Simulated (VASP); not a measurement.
```yaml
crystal:
  lattice:
    - [4.70613, 0.00000, 0.00000]
    - [-2.35306, 4.07563, 0.00000]
    - [0.00000, 0.00000, 30.75498]
  atoms:
    - { symbol: Sn, position: [0.33333, 0.66667, 0.32746] }
    - { symbol: Sn, position: [0.66667, 0.33333, 0.29717] }
    - { symbol: Sn, position: [0.00000, 0.00000, 0.45290] }
    - { symbol: Sn, position: [0.33333, 0.66667, 0.42245] }
    - { symbol: Sn, position: [0.66667, 0.33333, 0.57755] }
    - { symbol: Sn, position: [0.00000, 0.00000, 0.54710] }
    - { symbol: Sn, position: [0.33333, 0.66667, 0.70283] }
    - { symbol: Sn, position: [0.66667, 0.33333, 0.67254] }
```

These are PBE GGA, VASP's PBE PAW potentials (set 64) (plane waves; VASP) values and carry that method's errors. Settings: PREC = Normal, 400 eV cut-off, 7×7×1 Γ-centred mesh, first-order Methfessel-Paxton smearing of 0.10 eV, potentials Sn_d.

Unless said otherwise, spin-orbit coupling is left out, though it shifts the bands of the heavy elements here.

**Question.** Predict the energy per atom (σ→0), band gap (on the k-mesh) with the smallest direct gap where there is one.

**Answer.** 
```
Property                                                     Value
------------------------  ----------------------------------------
band gap (on the k-mesh)  none (metal, semimetal or under 0.01 eV)
energy per atom (σ→0)                               -3.647 eV/atom
```

Only differences to runs with the same potentials and settings are physical.

The cell is a thin slab with vacuum, built from Sn (diamond, grey tin, stable below 13 °C): (111) face.
